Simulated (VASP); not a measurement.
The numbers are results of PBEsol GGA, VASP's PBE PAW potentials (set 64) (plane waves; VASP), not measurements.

VASP input:

INCAR:
```
ALGO = Normal
EDIFF = 1E-6
ENCUT = 300
GGA = PS
ISIF = 2
ISMEAR = -1
LASPH = .TRUE.
LCHARG = .FALSE.
LMAXMIX = 4
LREAL = .FALSE.
LWAVE = .FALSE.
NELM = 100
PREC = Accurate
SIGMA = 0.05
SYSTEM = PbI2
```

File POSCAR:
```
PbI2
1.0
  2.3133000000   1.3355840000   7.3478570000
 -2.3133000000   1.3355840000   7.3478570000
  0.0000000000  -2.6711690000   7.3478570000
Pb I
1 2
Cart
  0.0000000000   0.0000000000   0.0000000000
  0.0000000000  -0.0000007513  16.5623709401
  0.0000000000  -0.0000002487   5.4812000599
```

**KPOINTS**
```
kpoints
0
gamma
 7 7 7
```

POTCAR, in this order: Pb_d I (PBE.64 set). Program: vasp_std.

Output of the run:

### OSZICAR
```
       N       E                     dE             d eps       ncg     rms          rms(c)
DAV:   1     0.190469079840E+03    0.19047E+03   -0.88908E+03  1592   0.879E+02
DAV:   2     0.590993146135E+01   -0.18456E+03   -0.18090E+03  1996   0.282E+02
DAV:   3    -0.907388582182E+01   -0.14984E+02   -0.14827E+02  1876   0.857E+01
DAV:   4    -0.950911836918E+01   -0.43523E+00   -0.43493E+00  2234   0.203E+01
DAV:   5    -0.951424116736E+01   -0.51228E-02   -0.51225E-02  1932   0.160E+00    0.335E+00
DAV:   6    -0.932644165434E+01    0.18780E+00   -0.46894E-01  1958   0.478E+00    0.218E+00
DAV:   7    -0.931669372586E+01    0.97479E-02   -0.17291E-01  1814   0.216E+00    0.939E-01
DAV:   8    -0.931723767817E+01   -0.54395E-03   -0.22288E-02  1690   0.137E+00    0.227E-01
DAV:   9    -0.931720568897E+01    0.31989E-04   -0.30041E-03  1734   0.436E-01    0.954E-02
DAV:  10    -0.931726696447E+01   -0.61275E-04   -0.33357E-04  1668   0.150E-01    0.246E-02
DAV:  11    -0.931727417806E+01   -0.72136E-05   -0.37215E-05  1800   0.368E-02    0.139E-02
DAV:  12    -0.931727444322E+01   -0.26516E-06   -0.76836E-06  1732   0.173E-02
   1 F= -.93172744E+01 E0= -.93172744E+01  d E =-.675218E-10
```

**OUTCAR**
```
------------------------ aborting loop because EDIFF is reached ----------------------------------------
  FORCE on cell =-STRESS in cart. coord.  units (eV):
  Direction    XX          YY          ZZ          XY          YZ          ZX
  --------------------------------------------------------------------------------------
  Total       -0.9992463     -0.9992463     -0.8996287      0.0000000      0.0000000      0.0000000
  in kB      -11.7535192    -11.7535185    -10.5817785      0.0000000      0.0000005      0.0000000
  external PRESSURE =     -11.3629387 kB  Pullay stress =       0.0000000 kB
  volume of cell :      136.21
      direct lattice vectors                 reciprocal lattice vectors
     2.313300000  1.335584000  7.347857000     0.216141443  0.124789324  0.045364706
    -2.313300000  1.335584000  7.347857000    -0.216141443  0.124789324  0.045364706
     0.000000000 -2.671169000  7.347857000     0.000000000 -0.249578649  0.045364689
 POSITION                                       TOTAL-FORCE (eV/Angst)
 -----------------------------------------------------------------------------------
      0.00000      0.00000      0.00000        -0.000000      0.000000     -0.000000
      0.00000     -0.00000     16.56237         0.000000      0.000000     -0.158998
      0.00000     -0.00000      5.48120         0.000000     -0.000000      0.158998
 -----------------------------------------------------------------------------------
    total drift:                                0.000000      0.000000     -0.000000
  FREE ENERGIE OF THE ION-ELECTRON SYSTEM (eV)
  ---------------------------------------------------
  free  energy   TOTEN  =        -9.3172744432 eV

  energy  without entropy=       -9.3172744431  energy(sigma->0) =       -9.31727444
```
(Selected blocks of OUTCAR.)

### OUTCAR
```
 val. band max:        1.6385416459   @ k =   0.4286   0.4286   0.4286

 cond. band min:       3.9500962591   @ k =   0.4286   0.4286   0.4286


 Fermi energy:         2.7528600561

 k-point     1 :       0.0000    0.0000    0.0000
  band No.  band energies     occupation
      1     -14.2318      2.00000
      2     -14.2318      2.00000
      3     -14.2214      2.00000
      4     -14.2135      2.00000
      5     -14.2135      2.00000
      6     -10.1987      2.00000
      7      -9.5925      2.00000
      8      -5.0582      2.00000
      9       0.7403      2.00000
     10       0.8506      2.00000
     11       0.8506      2.00000
     12       0.9853      2.00000
     13       0.9853      2.00000
     14       1.0343      2.00000
     15       4.1148      0.00000
     16       4.9753      0.00000
     17       4.9753      0.00000
     18       7.7479      0.00000

 k-point     2 :       0.1429    0.0000   -0.0000
  band No.  band energies     occupation
      1     -14.2376      2.00000
      2     -14.2295      2.00000
      3     -14.2193      2.00000
      4     -14.2142      2.00000
      5     -14.2120      2.00000
      6     -10.1147      2.00000
      7      -9.5562      2.00000
      8      -5.1220      2.00000
      9      -0.0544      2.00000
     10       0.4516      2.00000
     11       0.6111      2.00000
     12       1.0105      2.00000
     13       1.0480      2.00000
     14       1.5091      2.00000
     15       4.5091      0.00000
     16       4.8980      0.00000
     17       5.1794      0.00000
     18       8.4966      0.00000

 k-point     3 :       0.2857    0.0000    0.0000
  band No.  band energies     occupation
      1     -14.2525      2.00000
      2     -14.2270      2.00000
      3     -14.2188      2.00000
      4     -14.2119      2.00000
      5     -14.2076      2.00000
      6      -9.8960      2.00000
      7      -9.4864      2.00000
      8      -5.3155      2.00000
      9      -0.6632      2.00000
...
```

At this cut-off the stress carries a Pulay error, which pulls relaxed volumes low.  Unless said otherwise, spin-orbit coupling is left out, though it shifts the bands of the heavy elements here.

The structure comes from a computed database's PbI2 entry (R-3m); how it stands against other phases isn't given here. The cell was not relaxed at this level. The run is one of a series of settings (KPOINTS 7×7×7 Γ-centred mesh against the base run), some of them coarse on purpose.
